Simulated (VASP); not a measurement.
Method: PBE GGA, VASP's PBE PAW potentials (set 64) (plane waves; VASP).

A VASP calculation is set up with these files.

**INCAR**
```
ISMEAR  =  0   ! Gaussian
LREAL  =  .FALSE.   ! projection in real space or not
LASPH  =  .TRUE.   ! aspherical one-centre terms
EDIFFG  =  -0.02   ! ionic stop
LCHARG  =  .FALSE.
ISIF  =  3
ALGO  =  Normal
GGA  =  PE
SYSTEM  =  ZrSe2
LWAVE  =  .FALSE.
IBRION  =  2   ! conjugate gradients
NSW  =  60
EDIFF  =  1E-6
ENCUT  =  480   ! plane-wave cut-off (eV)
SIGMA  =  0.05   ! width (eV)
NELM  =  100
LMAXMIX  =  4
PREC  =  Accurate
```

**KPOINTS**
```
Regular mesh
0
gamma
6 6 3
```

POSCAR:
```
ZrSe2
1
    3.8206875484     0.0000000000     0.0000000000
   -1.9103437742     3.3088127613     0.0000000000
   -0.0000000000     0.0000000000     6.4345920063
Zr Se
1 2
Direct
  0.0000000000   0.0000000000   0.0000000000
  0.6666670000   0.3333330000   0.7553861512
  0.3333330000   0.6666670000   0.2446138488
```

POTCAR, in this order: Zr_sv Se (PBE.64 set). Program: vasp_std.

The run wrote:

OSZICAR:
```
...
DAV:   3    -0.195778487026E+02    0.48720E-04   -0.13521E-04   712   0.925E-02    0.163E-02
DAV:   4    -0.195778489818E+02   -0.27923E-06   -0.13633E-05   904   0.223E-02    0.112E-02
DAV:   5    -0.195778508038E+02   -0.18220E-05   -0.18651E-06   448   0.945E-03    0.309E-03
DAV:   6    -0.195778514541E+02   -0.65037E-06   -0.10692E-06   376   0.619E-03
   3 F= -.19577851E+02 E0= -.19577851E+02  d E =-.125046E-02
       N       E                     dE             d eps       ncg     rms          rms(c)
DAV:   1    -0.195832632172E+02   -0.54124E-02   -0.20121E-01   544   0.363E+00    0.411E-01
DAV:   2    -0.195793711874E+02    0.38920E-02   -0.17875E-02   632   0.959E-01    0.176E-01
DAV:   3    -0.195787131358E+02    0.65805E-03   -0.15761E-03   744   0.256E-01    0.700E-02
DAV:   4    -0.195786202360E+02    0.92900E-04   -0.47845E-04   848   0.130E-01    0.424E-02
DAV:   5    -0.195786307799E+02   -0.10544E-04   -0.45416E-05   872   0.390E-02    0.171E-02
DAV:   6    -0.195786317381E+02   -0.95828E-06   -0.19121E-05   848   0.272E-02    0.485E-03
DAV:   7    -0.195786317829E+02   -0.44800E-07   -0.20362E-06   432   0.860E-03
   4 F= -.19578632E+02 E0= -.19578632E+02  d E =-.780329E-03
       N       E                     dE             d eps       ncg     rms          rms(c)
DAV:   1    -0.195798341665E+02   -0.12024E-02   -0.48812E-02   544   0.179E+00    0.202E-01
DAV:   2    -0.195788925996E+02    0.94157E-03   -0.43104E-03   632   0.470E-01    0.867E-02
DAV:   3    -0.195787341856E+02    0.15841E-03   -0.38369E-04   752   0.126E-01    0.343E-02
DAV:   4    -0.195787111856E+02    0.23000E-04   -0.11211E-04   848   0.639E-02    0.207E-02
DAV:   5    -0.195787126425E+02   -0.14569E-05   -0.12023E-05   872   0.198E-02    0.812E-03
DAV:   6    -0.195787122178E+02    0.42467E-06   -0.46191E-06   632   0.134E-02
   5 F= -.19578712E+02 E0= -.19578712E+02  d E =-.860764E-03
       N       E                     dE             d eps       ncg     rms          rms(c)
DAV:   1    -0.195800196653E+02   -0.13070E-02   -0.60153E-02   544   0.181E+00    0.186E-01
DAV:   2    -0.195793132635E+02    0.70640E-03   -0.44406E-03   592   0.503E-01    0.833E-02
DAV:   3    -0.195791722814E+02    0.14098E-03   -0.36622E-04   832   0.124E-01    0.398E-02
DAV:   4    -0.195791546886E+02    0.17593E-04   -0.98173E-05   800   0.560E-02    0.222E-02
DAV:   5    -0.195791571723E+02   -0.24837E-05   -0.28788E-05   880   0.294E-02    0.125E-02
DAV:   6    -0.195791564753E+02    0.69695E-06   -0.50109E-06   608   0.154E-02
   6 F= -.19579156E+02 E0= -.19579156E+02  d E =-.444257E-03
       N       E                     dE             d eps       ncg     rms          rms(c)
DAV:   1    -0.195880725282E+02   -0.89154E-02   -0.54037E-01   544   0.542E+00    0.558E-01
DAV:   2    -0.195817632862E+02    0.63092E-02   -0.40253E-02   592   0.152E+00    0.251E-01
DAV:   3    -0.195804798443E+02    0.12834E-02   -0.31926E-03   840   0.367E-01    0.121E-01
DAV:   4    -0.195803139883E+02    0.16586E-03   -0.92224E-04   800   0.171E-01    0.667E-02
DAV:   5    -0.195803481889E+02   -0.34201E-04   -0.24365E-04   872   0.849E-02    0.366E-02
DAV:   6    -0.195803487104E+02   -0.52152E-06   -0.43334E-05   680   0.449E-02    0.667E-03
DAV:   7    -0.195803489083E+02   -0.19781E-06   -0.70890E-06   672   0.161E-02
   7 F= -.19580349E+02 E0= -.19580349E+02  d E =-.163669E-02
       N       E                     dE             d eps       ncg     rms          rms(c)
DAV:   1    -0.196126223958E+02   -0.32274E-01   -0.21422E+00   544   0.108E+01    0.112E+00
DAV:   2    -0.195878659813E+02    0.24756E-01   -0.16211E-01   592   0.303E+00    0.504E-01
DAV:   3    -0.195827423661E+02    0.51236E-02   -0.12138E-02   856   0.718E-01    0.245E-01
DAV:   4    -0.195820011958E+02    0.74117E-03   -0.39332E-03   808   0.354E-01    0.133E-01
DAV:   5    -0.195821474135E+02   -0.14622E-03   -0.90258E-04   864   0.161E-01    0.713E-02
DAV:   6    -0.195821589280E+02   -0.11515E-04   -0.16100E-04   680   0.864E-02    0.126E-02
DAV:   7    -0.195821614106E+02   -0.24825E-05   -0.31517E-05   824   0.328E-02    0.757E-03
DAV:   8    -0.195821619276E+02   -0.51701E-06   -0.13545E-06   576   0.970E-03
   8 F= -.19582162E+02 E0= -.19582162E+02  d E =-.344971E-02
       N       E                     dE             d eps       ncg     rms          rms(c)
DAV:   1    -0.197015884171E+02   -0.11943E+00   -0.83946E+00   544   0.213E+01    0.223E+00
DAV:   2    -0.196071483378E+02    0.94440E-01   -0.65600E-01   600   0.607E+00    0.101E+00
DAV:   3    -0.195868680436E+02    0.20280E-01   -0.43468E-02   872   0.136E+00    0.509E-01
DAV:   4    -0.195832170170E+02    0.36510E-02   -0.18762E-02   808   0.774E-01    0.266E-01
DAV:   5    -0.195838216589E+02   -0.60464E-03   -0.27345E-03   880   0.275E-01    0.133E-01
DAV:   6    -0.195839155267E+02   -0.93868E-04   -0.61411E-04   680   0.160E-01    0.183E-02
DAV:   7    -0.195839259781E+02   -0.10451E-04   -0.14845E-04   816   0.696E-02    0.160E-02
DAV:   8    -0.195839296276E+02   -0.36495E-05   -0.91557E-06   680   0.253E-02    0.550E-03
DAV:   9    -0.195839301873E+02   -0.55973E-06   -0.14570E-06   392   0.775E-03
   9 F= -.19583930E+02 E0= -.19583930E+02  d E =-.521797E-02
       N       E                     dE             d eps       ncg     rms          rms(c)
DAV:   1    -0.195980946743E+02   -0.14165E-01   -0.99462E-01   544   0.728E+00    0.749E-01
DAV:   2    -0.195867035557E+02    0.11391E-01   -0.73198E-02   592   0.204E+00    0.337E-01
DAV:   3    -0.195843275996E+02    0.23760E-02   -0.59006E-03   832   0.494E-01    0.167E-01
DAV:   4    -0.195840035620E+02    0.32404E-03   -0.17193E-03   800   0.229E-01    0.891E-02
DAV:   5    -0.195840610193E+02   -0.57457E-04   -0.48541E-04   864   0.119E-01    0.514E-02
DAV:   6    -0.195840653502E+02   -0.43309E-05   -0.77760E-05   688   0.624E-02    0.954E-03
DAV:   7    -0.195840664662E+02   -0.11160E-05   -0.14964E-05   784   0.230E-02    0.530E-03
DAV:   8    -0.195840668745E+02   -0.40827E-06   -0.60995E-07   384   0.654E-03
  10 F= -.19584067E+02 E0= -.19584067E+02  d E =-.535466E-02
       N       E                     dE             d eps       ncg     rms          rms(c)
DAV:   1    -0.196329159781E+02   -0.48850E-01   -0.17881E+00   632   0.114E+01    0.169E+00
DAV:   2    -0.195907783376E+02    0.42138E-01   -0.18123E-01   656   0.354E+00    0.615E-01
DAV:   3    -0.195819849310E+02    0.87934E-02   -0.27423E-02   784   0.103E+00    0.196E-01
DAV:   4    -0.195818803998E+02    0.10453E-03   -0.42142E-03   944   0.400E-01    0.182E-01
DAV:   5    -0.195823508440E+02   -0.47044E-03   -0.78633E-04  1072   0.160E-01    0.376E-02
DAV:   6    -0.195823919237E+02   -0.41080E-04   -0.25094E-04   856   0.921E-02    0.138E-02
DAV:   7    -0.195823947519E+02   -0.28282E-05   -0.11430E-05   672   0.263E-02    0.201E-03
DAV:   8    -0.195823946069E+02    0.14498E-06   -0.54535E-07   368   0.501E-03
  11 F= -.19582395E+02 E0= -.19582395E+02  d E =0.167227E-02
       N       E                     dE             d eps       ncg     rms          rms(c)
DAV:   1    -0.196153783082E+02   -0.32984E-01   -0.10997E+00   624   0.890E+00    0.134E+00
DAV:   2    -0.195889328784E+02    0.26445E-01   -0.10027E-01   648   0.267E+00    0.482E-01
DAV:   3    -0.195837309263E+02    0.52020E-02   -0.19367E-02   800   0.868E-01    0.165E-01
DAV:   4    -0.195838483577E+02   -0.11743E-03   -0.17586E-03   976   0.251E-01    0.142E-01
DAV:   5    -0.195841907831E+02   -0.34243E-03   -0.79235E-04   944   0.152E-01    0.165E-02
DAV:   6    -0.195842037187E+02   -0.12936E-04   -0.50366E-05   832   0.482E-02    0.108E-02
DAV:   7    -0.195842068151E+02   -0.30965E-05   -0.57342E-06   656   0.210E-02    0.186E-03
DAV:   8    -0.195842071418E+02   -0.32666E-06   -0.29310E-07   288   0.427E-03
  12 F= -.19584207E+02 E0= -.19584207E+02  d E =-.140267E-03
```

File OUTCAR:
```
------------------------ aborting loop because EDIFF is reached ----------------------------------------
  FORCE on cell =-STRESS in cart. coord.  units (eV):
  Direction    XX          YY          ZZ          XY          YZ          ZX
  --------------------------------------------------------------------------------------
  Total       -0.0096354     -0.0096354      0.0050441      0.0000000      0.0000000      0.0000000
  in kB       -0.1797632     -0.1797632      0.0941047      0.0000000      0.0000000      0.0000000
  external PRESSURE =      -0.0884739 kB  Pullay stress =       0.0000000 kB
  volume of cell :       85.88
      direct lattice vectors                 reciprocal lattice vectors
     3.808391737  0.000000000 -0.000000000     0.262578030  0.151599483 -0.000000000
    -1.904195869  3.298164274  0.000000000    -0.000000000  0.303198967 -0.000000000
     0.000000000  0.000000000  6.837013791     0.000000000 -0.000000000  0.146262686
  FREE ENERGIE OF THE ION-ELECTRON SYSTEM (eV)
  ---------------------------------------------------
  free  energy   TOTEN  =       -19.5842071418 eV

  energy  without entropy=      -19.5842071418  energy(sigma->0) =      -19.58420714

 reached required accuracy - stopping structural energy minimisation
```
(Selected blocks of OUTCAR.)

File CONTCAR:
```
ZrSe2
   1.00000000000000
     3.8083917373458562    0.0000000000000000   -0.0000000000000000
    -1.9041958686729281    3.2981642736812500    0.0000000000000000
     0.0000000000000000    0.0000000000000000    6.8370137913673172
  Zr              Se
     1     2
Direct
     0.0000000000000000    0.0000000000000000    0.0000000000000000
     0.6666669999999968    0.3333330000000032    0.7690782118008609
     0.3333330000000032    0.6666669999999968    0.2309217881991392
```

File OUTCAR:
```
 val. band max:        3.2122277547   @ k =   0.0000   0.0000   0.0000

 cond. band min:       3.6815096277   @ k =   0.5000   0.0000   0.3333


 Fermi energy:         3.4384940121

 k-point     1 :       0.0000    0.0000    0.0000
  band No.  band energies     occupation
      1     -46.2884      2.00000
      2     -24.3206      2.00000
      3     -24.2137      2.00000
      4     -24.2137      2.00000
      5      -9.7276      2.00000
      6      -8.7494      2.00000
      7      -1.0615      2.00000
      8       0.6979      2.00000
      9       0.6979      2.00000
     10       2.7586      2.00000
     11       3.2122      2.00000
     12       3.2122      2.00000
     13       4.3163      0.00000
     14       4.3163      0.00000
     15       4.7657      0.00000
     16       7.6047      0.00000

 k-point     2 :       0.1667    0.0000    0.0000
  band No.  band energies     occupation
      1     -46.2856      2.00000
      2     -24.3107      2.00000
      3     -24.2570      2.00000
      4     -24.2231      2.00000
      5      -9.5005      2.00000
      6      -8.7503      2.00000
      7      -0.7187      2.00000
      8       0.2805      2.00000
      9       0.8141      2.00000
     10       1.6100      2.00000
     11       2.5472      2.00000
     12       2.8775      2.00000
     13       4.2830      0.00000
     14       5.0361      0.00000
     15       5.1953      0.00000
     16       6.9977      0.00000

 k-point     3 :       0.3333    0.0000    0.0000
  band No.  band energies     occupation
      1     -46.2800      2.00000
      2     -24.3431      2.00000
      3     -24.2898      2.00000
      4     -24.2418      2.00000
      5      -9.0307      2.00000
      6      -8.7179      2.00000
      7      -0.5467      2.00000
      8       0.1068      2.00000
      9       0.3153      2.00000
     10       0.8831      2.00000
     11       2.0733      2.00000
     12       2.1020      2.00000
     13       3.9275      0.00000
...
```

Energy and stress use the plane-wave basis of the starting cell. Without a dispersion term in the relaxation, distances and binding between the weakly bound layers, chains or molecules are unreliable, and so is what depends on them.

The structure comes from a computed database's ZrSe2 entry (P-3m1); how it stands against other phases isn't given here. This run relaxes it. Symmetry was kept, so distortions that lower it aren't found. The start is the result of an earlier pass.
